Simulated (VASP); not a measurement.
# How U changes CoGe, part 2 of 4

Wanted: how far the results for CoGe hang on the Hubbard correction. The start is a computed cell from the Materials Project.

VASP 6.6.1, plane waves and PAW; the level of theory is named at each step.

Still holding for the runs below: The k-mesh is coarse for a metal.

So far. Step 2 (Series over U, start order fm, U 0): Energy at zero smearing: -56.00456 eV.

## (3) Series over U, start order AFM, U 0

This step: LDA, spin-polarised from an antiferromagnetic start; plane waves and PAW (Ge, Co) (VASP 6.6.1).

File INCAR:

```
SYSTEM = CoGe
PREC = Normal
ENCUT = 350
EDIFF = 1E-06
NELM = 150
ISMEAR = 0
SIGMA = 0.05
LREAL = .FALSE.
ALGO = Normal
GGA = CA
NBANDS = 40
ISPIN = 2
MAGMOM = 0 0 0 0 2 -2 2 -2
LASPH = .TRUE.
LMAXMIX = 4
LORBIT = 11
LWAVE = .FALSE.
LCHARG = .FALSE.
KPAR = 2
AMIX = 0.2
BMIX = 1E-04
AMIX_MAG = 0.8
BMIX_MAG = 1E-04
NEDOS = 1200
```

File POSCAR:

```
CoGe
1.0
    4.5794746600      0.0000000000      0.0000000000
    0.0000000000      4.5794746600      0.0000000000
    0.0000000000      0.0000000000      4.5794746600
Ge Co
4 4
Direct
    0.1601917900      0.3398082100      0.6601917900
    0.3398082100      0.6601917900      0.1601917900
    0.6601917900      0.1601917900      0.3398082100
    0.8398082100      0.8398082100      0.8398082100
    0.8631693800      0.6368306200      0.3631693800
    0.6368306200      0.3631693800      0.8631693800
    0.3631693800      0.8631693800      0.6368306200
    0.1368306200      0.1368306200      0.1368306200
```

File KPOINTS:

```
Automatic mesh
0
Gamma
4 4 4
0 0 0
```

Potentials, in the order of the species: Ge and Co (LDA family, release 64).

The run is started by

```sh
> mpirun -np 2 vasp_std
```

Output:

```text
[... set-up lines as in an earlier step ...]
 entering main loop
       N       E                     dE             d eps       ncg     rms          rms(c)
DAV:   1     0.295450989176E+03    0.29545E+03   -0.16374E+04  4320   0.108E+03
DAV:   2    -0.366692341046E+02   -0.33212E+03   -0.31258E+03  4352   0.283E+02
DAV:   3    -0.589046481873E+02   -0.22235E+02   -0.21180E+02  5112   0.892E+01
DAV:   4    -0.593920400491E+02   -0.48739E+00   -0.48573E+00  4864   0.130E+01
DAV:   5    -0.594040124144E+02   -0.11972E-01   -0.11971E-01  6040   0.169E+00    0.235E+01
DAV:   6    -0.567403007120E+02    0.26637E+01   -0.17805E+01  5120   0.550E+01    0.126E+01
DAV:   7    -0.561422460338E+02    0.59805E+00   -0.23526E+00  5400   0.229E+01    0.832E+00
DAV:   8    -0.560585728632E+02    0.83673E-01   -0.10884E+00  6768   0.129E+01    0.336E+00
DAV:   9    -0.560095910063E+02    0.48982E-01   -0.30502E-01  6368   0.557E+00    0.128E+00
DAV:  10    -0.560059592996E+02    0.36317E-02   -0.22530E-02  6224   0.217E+00    0.709E-01
DAV:  11    -0.560062208700E+02   -0.26157E-03   -0.30972E-03  5024   0.522E-01    0.497E-01
DAV:  12    -0.560059583868E+02    0.26248E-03   -0.20738E-03  6512   0.484E-01    0.833E-02
DAV:  13    -0.560059871010E+02   -0.28714E-04   -0.35665E-04  6264   0.166E-01    0.468E-02
DAV:  14    -0.560059793070E+02    0.77940E-05   -0.25754E-05  5536   0.455E-02    0.297E-02
DAV:  15    -0.560059802066E+02   -0.89954E-06   -0.15267E-05  5080   0.484E-02    0.156E-02
DAV:  16    -0.560059803370E+02   -0.13038E-06   -0.18091E-06  2656   0.860E-03
   1 F= -.56005980E+02 E0= -.56004555E+02  d E =-.285078E-02  mag=    -0.0000
```

Run time: 19 s. Hardware: 2 MPI ranks of Intel Xeon 6975P-C (Granite Rapids), shared host; peak memory 0.36 GiB.

Parts of OUTCAR (step 3):

```text
 Found     27 irreducible k-points:

   k-points           NKPTS =     27   k-points in BZ     NKDIM =     27   number of bands    NBANDS=     40

   NELECT =      52.0000    total number of electrons

 E-fermi :   9.4841

 spin component 1
 k-point     1 :       0.0000    0.0000    0.0000
  band No.  band energies     occupation
    ...
     23       8.7898      1.00000
     24       8.7899      1.00000
     25       9.4158      0.97324
     26       9.4159      0.97307
     27       9.4159      0.97299
     28      11.3620      0.00000
     29      11.3620      0.00000
     30      11.3621      0.00000
     31      12.3407      0.00000
     32      12.3407      0.00000
    ...

 k-point     2 :       0.2500    0.0000    0.0000
  band No.  band energies     occupation
    ...
     22       8.6986      1.00000
     23       8.8097      1.00000
     24       8.9277      1.00000
     25       9.1940      1.00000
     26       9.2830      1.00000
     27      10.2364      0.00000
     28      10.5901      0.00000
     29      10.8511      0.00000
     30      11.1386      0.00000
     31      11.4354      0.00000
    ...

 k-point     3 :       0.0000    0.2500    0.0000
  band No.  band energies     occupation
    ...
     22       8.6986      1.00000
     23       8.8097      1.00000
     24       8.9277      1.00000
     25       9.1940      1.00000
     26       9.2830      1.00000
     27      10.2364      0.00000
     28      10.5901      0.00000
     29      10.8511      0.00000
     30      11.1386      0.00000
     31      11.4354      0.00000
    ...

 k-point     4 :       0.0000    0.0000    0.2500
  band No.  band energies     occupation
    ...
     22       8.6986      1.00000
     23       8.8097      1.00000
     24       8.9277      1.00000
     25       9.1940      1.00000
     26       9.2829      1.00000
     27      10.2365      0.00000
     28      10.5901      0.00000
     29      10.8511      0.00000
     30      11.1386      0.00000
     31      11.4354      0.00000
    ...

  Total       -3.5093611     -3.5092868     -3.5093831      0.0000000      0.0000000      0.0000000
  in kB      -58.5452499    -58.5440090    -58.5456161      0.0000000      0.0000000      0.0000000
  external PRESSURE =     -58.5449583 kB  Pullay stress =       0.0000000 kB

 POSITION                                       TOTAL-FORCE (eV/Angst)
 -----------------------------------------------------------------------------------
      0.73359      1.55614      3.02333         0.043667     -0.043671      0.043698
      1.55614      3.02333      0.73359        -0.043667      0.043671      0.043698
      3.02333      0.73359      1.55614         0.043667      0.043671     -0.043698
      3.84588      3.84588      3.84588        -0.043667     -0.043671     -0.043698
      3.95286      2.91635      1.66312         0.029252     -0.029268      0.029269
      2.91635      1.66312      3.95286        -0.029252      0.029268      0.029269
      1.66312      3.95286      2.91635         0.029252      0.029268     -0.029269
      0.62661      0.62661      0.62661        -0.029252     -0.029268     -0.029269
 -----------------------------------------------------------------------------------
    total drift:                                0.000001      0.000001      0.000000

  FREE ENERGIE OF THE ION-ELECTRON SYSTEM (eV)
  ---------------------------------------------------
  free  energy   TOTEN  =       -56.0059803370 eV

  energy  without entropy=      -56.0031295549  energy(sigma->0) =      -56.00455495

 total charge
# of ion       s       p       d       tot
------------------------------------------
    1        1.118   1.260   0.157   2.535
    2        1.118   1.260   0.157   2.535
    3        1.118   1.260   0.157   2.535
    4        1.118   1.260   0.157   2.535
    5        0.393   0.514   7.555   8.462
    6        0.393   0.514   7.555   8.462
    7        0.393   0.514   7.555   8.462
    8        0.393   0.514   7.555   8.462
--------------------------------------------------
tot          6.045   7.095  30.848  43.987

 magnetization (x)
# of ion       s       p       d       tot
------------------------------------------
    1       -0.000   0.000   0.000   0.000
    2        0.000  -0.000  -0.000  -0.000
    3       -0.000   0.000   0.000   0.000
    4        0.000  -0.000  -0.000  -0.000
    5        0.000   0.000   0.000   0.000
    6       -0.000  -0.000  -0.000  -0.000
    7        0.000   0.000   0.000   0.000
    8       -0.000  -0.000  -0.000  -0.000
--------------------------------------------------
tot          0.000   0.000   0.000   0.000

[... 7 parts as in an earlier step ...]

[... 5 further parts left out ...]
```

Numbers from this step:

```yaml
electronic_cycles: 16
dos_at_the_fermi_level: 2.252 states/eV/cell
```

The density of states has structure finer than the step of the table below, so its rows give means over 1 eV, whole bins alone (the curve runs from -12.0 to 7.94 eV). Peaks (eV: height): total -2.4: 27.5, -2.2: 15.9, -1.1: 21.4, -0.3: 14.2; Ge s -11.8: 3.19, -11.5: 3.04, -8.9: 3.13, -7.7: 3.28; Ge p -6.5: 2.74, -4.3: 2.86, 3.4: 2.63, 5.3: 3.13; Ge d 3.4: 0.786, 6.8: 1.46, 7.0: 0.701, 7.5: 0.736; Co s -6.5: 1.61, 3.4: 1.53, 6.8: 1.20, 7.8: 0.776.

Means over bins of 0.084 eV. Table of density of states by energy, zero at the Fermi level; means over each step; values in states/eV/cell:

```
energy (eV)  total    Ge s    Ge p     Ge d    Co s    Co p    Co d
        -11   1.18   0.602  0.0492  0.00393  0.0717  0.0911  0.0271
        -10   1.51   0.720   0.104  0.00584  0.0909   0.107  0.0723
         -9   2.17    1.01   0.169   0.0131   0.116   0.134   0.187
         -8   1.18   0.601  0.0575   0.0102  0.0425  0.0587   0.169
         -7  0.672  0.0284   0.196  0.00429   0.115  0.0343  0.0744
         -6   1.82  0.0659   0.542   0.0121   0.234   0.104   0.296
         -5   3.36   0.147   0.963   0.0346   0.285   0.256   0.762
         -4   3.68   0.131   0.883   0.0509   0.145   0.267    1.37
         -3   7.69   0.103   0.998    0.128   0.110   0.348    4.74
         -2   11.4  0.0386   0.715    0.188  0.0647   0.387    8.65
         -1   11.4  0.0377   0.196    0.151  0.0146   0.119    10.3
          0   4.95  0.0652   0.161   0.0284  0.0301  0.0871    4.35
          1   3.70   0.289   0.354   0.0408  0.0620   0.128    2.50
          2   4.51   0.468   0.778   0.0888   0.189   0.210    2.16
          3   2.92   0.155   0.657    0.144   0.288   0.181   0.934
          4   2.78   0.167   0.730    0.141   0.206   0.198   0.763
          5   3.59   0.134    1.12    0.239   0.263   0.338   0.704
          6   2.48  0.0607   0.797    0.185   0.236   0.217   0.424
          7   2.92  0.0644   0.607    0.424   0.250   0.385   0.319
```

Energy at zero smearing: -56.00455 eV.

## (4) Series over U, start order fm, U 1

This step: LDA, DFT+U (Co d 1 eV), spin-polarised from a ferromagnetic start; plane waves and PAW (Ge, Co) (VASP 6.6.1).

Edit INCAR of step 3 so:

```diff
@@ -12,3 +12,9 @@
 ISPIN = 2
-MAGMOM = 0 0 0 0 2 -2 2 -2
+MAGMOM = 0 0 0 0 2 2 2 2
+LDAU = .TRUE.
+LDAUTYPE = 2
+LDAUL = -1 2
+LDAUU = 0 1
+LDAUJ = 0 0
+LDAUPRINT = 1
 LASPH = .TRUE.
```

POSCAR is that of step 3.

KPOINTS is that of step 3.

The run is started by

```sh
> mpirun -np 2 vasp_std
```

Output:

```text
[... set-up lines as in an earlier step ...]
 entering main loop
       N       E                     dE             d eps       ncg     rms          rms(c)
DAV:   1     0.297241443458E+03    0.29724E+03   -0.16700E+04  1760   0.109E+03
DAV:   2    -0.324521639027E+02   -0.32969E+03   -0.31029E+03  1776   0.281E+02
DAV:   3    -0.544607577243E+02   -0.22009E+02   -0.20740E+02  2088   0.887E+01
DAV:   4    -0.549462078481E+02   -0.48545E+00   -0.48282E+00  2016   0.128E+01
[...]
DAV:  14    -0.523751748784E+02   -0.20251E-04   -0.12713E-04  2024   0.111E-01    0.334E-02
DAV:  15    -0.523751799462E+02   -0.50679E-05   -0.12972E-05  2272   0.340E-02    0.125E-02
DAV:  16    -0.523751806817E+02   -0.73544E-06   -0.16058E-06  1032   0.137E-02
   1 F= -.52375181E+02 E0= -.52373834E+02  d E =-.269360E-02  mag=     0.0005
```

Wall time 10 s (2 MPI ranks); peak memory 0.29 GiB; 17 s of CPU time.

OUTCAR, selected parts (step 4):

```text
  Total       -4.5012719     -4.5012719     -4.5012719     -0.0000000      0.0000000      0.0000000
  in kB      -75.0928957    -75.0928957    -75.0928957     -0.0000000      0.0000000      0.0000000
  external PRESSURE =     -75.0928957 kB  Pullay stress =       0.0000000 kB

 POSITION                                       TOTAL-FORCE (eV/Angst)
 -----------------------------------------------------------------------------------
      0.73359      1.55614      3.02333         0.057613     -0.057613      0.057613
      1.55614      3.02333      0.73359        -0.057613      0.057613      0.057613
      3.02333      0.73359      1.55614         0.057613      0.057613     -0.057613
      3.84588      3.84588      3.84588        -0.057613     -0.057613     -0.057613
      3.95286      2.91635      1.66312         0.051459     -0.051459      0.051459
      2.91635      1.66312      3.95286        -0.051459      0.051459      0.051459
      1.66312      3.95286      2.91635         0.051459      0.051459     -0.051459
      0.62661      0.62661      0.62661        -0.051459     -0.051459     -0.051459
 -----------------------------------------------------------------------------------
    total drift:                                0.000001      0.000001      0.000000

  FREE ENERGIE OF THE ION-ELECTRON SYSTEM (eV)
  ---------------------------------------------------
  free  energy   TOTEN  =       -52.3751806817 eV

  energy  without entropy=      -52.3724870865  energy(sigma->0) =      -52.37383388

 magnetization (x)
# of ion       s       p       d       tot
------------------------------------------
    1        0.000   0.000   0.000   0.000
    2        0.000   0.000   0.000   0.000
    3        0.000   0.000   0.000   0.000
    4        0.000   0.000   0.000   0.000
    5        0.000   0.000  -0.000  -0.000
    6        0.000   0.000  -0.000  -0.000
    7        0.000   0.000  -0.000  -0.000
    8        0.000   0.000  -0.000  -0.000
--------------------------------------------------
tot          0.000   0.000  -0.000  -0.000

[... 2 parts as in an earlier step ...]

[... 1 further part left out ...]
[key lines of the parts left out:]
E-fermi :   9.4000
```

A U on the itinerant d states of such a compound is hard to justify; it moves the bands at the Fermi level.

The density of states has structure finer than the step of the table below, so its rows give means over 1 eV, whole bins alone (the curve runs from -12.0 to 7.95 eV). Peaks (eV: height): total -2.4: 26.1, -2.2: 15.7, -1.2: 22.0, -0.3: 15.1; Ge s -11.4: 3.31, -8.9: 3.01, -8.6: 3.38, -7.7: 2.89; Ge p -4.3: 2.74, 3.4: 2.50, 5.4: 2.66, 5.6: 3.18; Ge d 3.4: 0.659, 6.9: 1.22, 7.1: 0.665, 7.6: 0.831; Co s -6.4: 1.20, 3.4: 1.23, 6.9: 1.05, 7.9: 0.870.

Means over bins of 0.084 eV. Density of states against energy, zero at the Fermi level; means over each step; values in states/eV/cell:

```
energy (eV)  total    Ge s    Ge p     Ge d    Co s    Co p    Co d
        -11   1.29   0.654  0.0531  0.00422  0.0832  0.0962  0.0287
        -10   1.50   0.721   0.101  0.00569  0.0865   0.107  0.0733
         -9   2.20    1.03   0.171   0.0130   0.117   0.135   0.194
         -8   1.20   0.611  0.0580   0.0104  0.0420  0.0589   0.177
         -7  0.395  0.0158   0.115  0.00249  0.0685  0.0195  0.0439
         -6   1.93  0.0699   0.572   0.0121   0.257   0.106   0.305
         -5   3.40   0.137   0.977   0.0341   0.295   0.249   0.795
         -4   3.81   0.138   0.905   0.0520   0.153   0.272    1.44
         -3   7.78   0.101   0.989    0.127   0.107   0.338    4.88
         -2   11.6  0.0394   0.711    0.189  0.0664   0.389    8.83
         -1   11.3  0.0399   0.197    0.148  0.0147   0.124    10.2
          0   4.81  0.0658   0.163   0.0272  0.0302  0.0866    4.21
          1   3.70   0.290   0.363   0.0412  0.0620   0.131    2.48
          2   4.42   0.454   0.771   0.0879   0.184   0.208    2.11
          3   2.64   0.149   0.608    0.123   0.243   0.161   0.856
          4   3.02   0.181   0.787    0.153   0.233   0.215   0.832
          5   3.41   0.133    1.05    0.225   0.241   0.309   0.687
          6   2.62  0.0633   0.858    0.188   0.243   0.232   0.444
          7   2.96  0.0633   0.631    0.423   0.271   0.379   0.324
```

Energy at zero smearing: -52.37383 eV.

## (5) Series over U, start order AFM, U 1

This step: LDA, DFT+U (Co d 1 eV), spin-polarised from an antiferromagnetic start; plane waves and PAW (Ge, Co) (VASP 6.6.1).

Edit INCAR of step 4 so:

```diff
@@ -12,3 +12,3 @@
 ISPIN = 2
-MAGMOM = 0 0 0 0 2 2 2 2
+MAGMOM = 0 0 0 0 2 -2 2 -2
 LDAU = .TRUE.
```

POSCAR is that of step 4.

KPOINTS is that of step 4.

The run is started by

```sh
> mpirun -np 2 vasp_std
```

Output:

```text
[... set-up lines as in an earlier step ...]
 entering main loop
       N       E                     dE             d eps       ncg     rms          rms(c)
DAV:   1     0.299062275647E+03    0.29906E+03   -0.16424E+04  4320   0.108E+03
DAV:   2    -0.323637861870E+02   -0.33143E+03   -0.31203E+03  4376   0.283E+02
DAV:   3    -0.548443696624E+02   -0.22481E+02   -0.21459E+02  5080   0.903E+01
DAV:   4    -0.553233209422E+02   -0.47895E+00   -0.47733E+00  4896   0.129E+01
[...]
DAV:  14    -0.523751733013E+02   -0.31196E-04   -0.20702E-04  6656   0.148E-01    0.355E-02
DAV:  15    -0.523751792868E+02   -0.59855E-05   -0.57198E-05  6632   0.832E-02    0.118E-02
DAV:  16    -0.523751800912E+02   -0.80443E-06   -0.62879E-06  4704   0.245E-02
   1 F= -.52375180E+02 E0= -.52373833E+02  d E =-.269376E-02  mag=     0.0000
```

It took 20 s on 2 MPI ranks; peak memory 0.37 GiB.

Parts of OUTCAR (step 5):

```text
  Total       -4.5388588     -4.5385935     -4.5389919      0.0000000      0.0000000      0.0000000
  in kB      -75.7199421    -75.7155170    -75.7221629      0.0000000      0.0000000      0.0000000
  external PRESSURE =     -75.7192073 kB  Pullay stress =       0.0000000 kB

 POSITION                                       TOTAL-FORCE (eV/Angst)
 -----------------------------------------------------------------------------------
      0.73359      1.55614      3.02333         0.057548     -0.057545      0.057553
      1.55614      3.02333      0.73359        -0.057548      0.057545      0.057553
      3.02333      0.73359      1.55614         0.057548      0.057545     -0.057553
      3.84588      3.84588      3.84588        -0.057548     -0.057545     -0.057553
      3.95286      2.91635      1.66312         0.051440     -0.051445      0.051448
      2.91635      1.66312      3.95286        -0.051440      0.051445      0.051448
      1.66312      3.95286      2.91635         0.051440      0.051445     -0.051448
      0.62661      0.62661      0.62661        -0.051440     -0.051445     -0.051448
 -----------------------------------------------------------------------------------
    total drift:                                0.000001      0.000001      0.000000

  FREE ENERGIE OF THE ION-ELECTRON SYSTEM (eV)
  ---------------------------------------------------
  free  energy   TOTEN  =       -52.3751800912 eV

  energy  without entropy=      -52.3724863300  energy(sigma->0) =      -52.37383321

 magnetization (x)
# of ion       s       p       d       tot
------------------------------------------
    1        0.000   0.000   0.000   0.000
    2       -0.000  -0.000  -0.000  -0.000
    3        0.000   0.000   0.000   0.000
    4       -0.000  -0.000  -0.000  -0.000
    5        0.000   0.000   0.000   0.000
    6       -0.000  -0.000  -0.000  -0.000
    7        0.000   0.000   0.000   0.000
    8       -0.000  -0.000  -0.000  -0.000
--------------------------------------------------
tot          0.000   0.000   0.000   0.000

[... 2 parts as in an earlier step ...]

[... 1 further part left out ...]
[key lines of the parts left out:]
E-fermi :   9.4002
```

Energy at zero smearing: -52.37383 eV.

The run ends at a pressure of -7.57 GPa, with forces up to 0.100 eV/Å.

(Continued in part 3 of 4.)

[Lines on the potential files, build, host, timing and source positions are cut from VASP's logs without a mark.]

[Logs are printed without paths, hosts, clocks, repeated set-up lines and the standing remarks that a program may print on its own settings, such as how far it seeks lower states.]

[Hosts, paths, dates, database ids (printed as entryN), source tags and the programs' standing remarks are cut or masked in the printed files.]

[In band tables of VASP the shares of atoms and orbitals are scaled to a sum of 1 inside the atoms' spheres.]

[Runs that stopped without an error message from VASP are left out.]
